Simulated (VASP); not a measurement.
Crystal: Ti2Ga3.

```
Ti Ga
1.0
     6.25721    0.02440   -0.17193
     0.02440    6.30411   -0.01101
    -0.10916   -0.00699    3.94293
Ti Ga
4 6
Direct
  0.30093 0.12190 0.00261
  0.69166 0.86649 0.98203
  0.86798 0.30528 0.00406
  0.11743 0.69459 0.98928
  0.49787 0.49211 0.99744
  0.82569 0.60050 0.51504
  0.19128 0.37909 0.49948
  0.99159 0.99738 0.50088
  0.40532 0.81591 0.51105
  0.60614 0.18572 0.50041
```

The cell was built by a generator and needn't be a form met in nature.

| Property | Result |
| --- | --- |
| Program | VASP 6.6.1 |
| Task | relaxation of cell and atoms |
| Functional | PBE |
| Potentials or basis | VASP PAW PBE potentials, release 64 (Ti_sv, Ga_d) |
| Cutoff | 520 eV |
| k mesh | 4 × 4 × 6 |
| Occupations | gaussian, width 0.15 eV |
| Spin | no spin polarisation |

At the start: pressure 3.0 GPa; volume 15.54 Å³/atom.

Problem. Where does the relaxation end?

Solution. Over 16 steps the energy falls by 41.3 meV/atom and the volume is 15.88 Å³/atom (+2.2 %); space group P4/m (No. 83, to 0.05 Å).

The path:
```
step  energy change (eV)  largest force (eV/Å)  pressure (GPa)  volume (Å³)
   1              0.0000                1.3476            3.04       155.41
   2             -0.3558                0.3859           -1.94       162.01
   3             -0.3584                0.3977           -1.93       161.80
   4             -0.3959                0.2367            0.60       158.02
   5             -0.3961                0.2380            0.14       158.28
   6             -0.3961                0.2301            0.64       158.15
   7             -0.4055                0.1072            0.23       158.50
   8             -0.4079                0.1301            0.07       158.83
   9             -0.4116                0.0597           -0.13       159.10
  10             -0.4121                0.0601           -0.26       159.21
  11             -0.4122                0.0582           -0.27       159.24
  12             -0.4129                0.0412            0.62       158.54
  13             -0.4131                0.0429           -0.16       158.75
  14             -0.4131                0.0389            0.01       158.68
  15             -0.4131                0.0358            0.11       158.67
  16             -0.4133                0.0174           -0.06       158.78
```

Final structure:
```cif
data_structure
_symmetry_space_group_name_H-M 'P 1'
_symmetry_Int_Tables_number 1
_cell_length_a 6.2975
_cell_length_b 6.2974
_cell_length_c 4.0036
_cell_angle_alpha 89.983
_cell_angle_beta 89.995
_cell_angle_gamma 89.999
_cell_volume 158.78
loop_
_atom_site_label
_atom_site_type_symbol
_atom_site_fract_x
_atom_site_fract_y
_atom_site_fract_z
_atom_site_occupancy
Ti1 Ti 0.30287 0.12250 0.00034 1
Ti2 Ti 0.69620 0.86916 0.00002 1
Ti3 Ti 0.87262 0.29954 0.00041 1
Ti4 Ti 0.12645 0.69251 0.00017 1
Ga1 Ga 0.49978 0.49560 0.00014 1
Ga2 Ga 0.81680 0.60035 0.50005 1
Ga3 Ga 0.18228 0.39153 0.50009 1
Ga4 Ga 0.99971 0.99575 0.50030 1
Ga5 Ga 0.39570 0.81292 0.50043 1
Ga6 Ga 0.60348 0.17913 0.50033 1
```

Cost: the PBE cell relaxation behind this (10 atoms in its input) took 30 min on 4 MPI ranks of Intel Xeon Platinum 8488C (Sapphire Rapids). Command: `mpirun -np 4 vasp_std > vasp.out`. The host was shared, so the time is rough.
